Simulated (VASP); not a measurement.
Given:

```
La2O3
1.0
    1.96859    -3.40970     0.00000
    1.96859     3.40970     0.00000
    0.00000     0.00000     6.18453
La O
2 3
Direct
  0.33333   0.66667   0.24727
  0.66667   0.33333   0.75273
  0.00000   0.00000   0.00000
  0.33333   0.66667   0.64576
  0.66667   0.33333   0.35424
```

These are PBE GGA, VASP's PBE PAW potentials (set 64) (plane waves; VASP) values and carry that method's errors. Numerical set-up: 600 eV cut-off, 10×10×6 Γ-centred mesh, Gaussian smearing of 0.050 eV, potentials La O.

Each row applies one change to this cell, which was relaxed at other settings and keeps the small stress of the first row; at a fixed cut-off the stress holds a Pulay part, so it need not integrate to ΔE exactly. Stress is in GPa, positive when the cell is compressed.

| change | ΔE (meV/atom) | σxx | σyy | σzz | largest shear component, with its sign (GPa) | largest force (eV/Å) |
|---|---|---|---|---|---|---|
| none | 0.0 | -0.11 | -0.11 | -0.18 | 0.00 | 0.018 |
| isotropic strain of +0.5 % with the ions relaxed | 1.2 | -2.01 | -2.01 | -1.53 | 0.00 | 0.001 |
| isotropic strain of -0.5 % with the ions relaxed | 1.6 | 1.92 | 1.92 | 1.32 | 0.00 | 0.001 |
| isotropic strain of +1.0 % with the ions relaxed | [?] | [?] | [?] | [?] | [?] | [?] |
| isotropic strain of -1.0 % with the ions relaxed | 6.1 | 4.11 | 4.11 | 2.91 | 0.00 | 0.005 |
| isotropic strain of +1.5 % with the ions relaxed | 11.3 | -5.39 | -5.39 | -4.00 | 0.00 | 0.004 |
| isotropic strain of -1.5 % with the ions relaxed | 13.7 | 6.46 | 6.46 | 4.59 | 0.00 | 0.002 |
| isotropic strain of +2.0 % with the ions relaxed | 20.0 | -6.89 | -6.89 | -5.12 | 0.00 | 0.005 |
| isotropic strain of -2.0 % with the ions relaxed | 24.6 | 8.97 | 8.97 | 6.37 | 0.00 | 0.005 |
| isotropic strain of +2.5 % with the ions relaxed | 30.9 | -8.28 | -8.28 | -6.18 | 0.00 | 0.004 |
| isotropic strain of -2.5 % with the ions relaxed | [?] | [?] | [?] | [?] | [?] | [?] |
| isotropic strain of +3.0 % with the ions relaxed | 44.0 | -9.55 | -9.55 | -7.16 | 0.00 | 0.001 |
| isotropic strain of -3.0 % with the ions relaxed | 56.6 | 14.55 | 14.55 | 10.37 | 0.00 | 0.001 |

**Question.** What belongs in the gaps?

**Answer.** 
- isotropic strain of +1.0 % with the ions relaxed, ΔE (meV/atom): 5.0
- isotropic strain of +1.0 % with the ions relaxed, σxx: -3.77
- isotropic strain of +1.0 % with the ions relaxed, σyy: -3.77
- isotropic strain of +1.0 % with the ions relaxed, σzz: -2.81
- isotropic strain of +1.0 % with the ions relaxed, largest shear component, with its sign (GPa): 0.00
- isotropic strain of +1.0 % with the ions relaxed, largest force (eV/Å): 0.001
- isotropic strain of -2.5 % with the ions relaxed, ΔE (meV/atom): 38.8
- isotropic strain of -2.5 % with the ions relaxed, σxx: 11.67
- isotropic strain of -2.5 % with the ions relaxed, σyy: 11.67
- isotropic strain of -2.5 % with the ions relaxed, σzz: 8.31
- isotropic strain of -2.5 % with the ions relaxed, largest shear component, with its sign (GPa): 0.00
- isotropic strain of -2.5 % with the ions relaxed, largest force (eV/Å): 0.000

Failed runs are left out, and for metals the shear rows, which the mesh's noise covers.

The compound is La2O3 in the a-type structure.
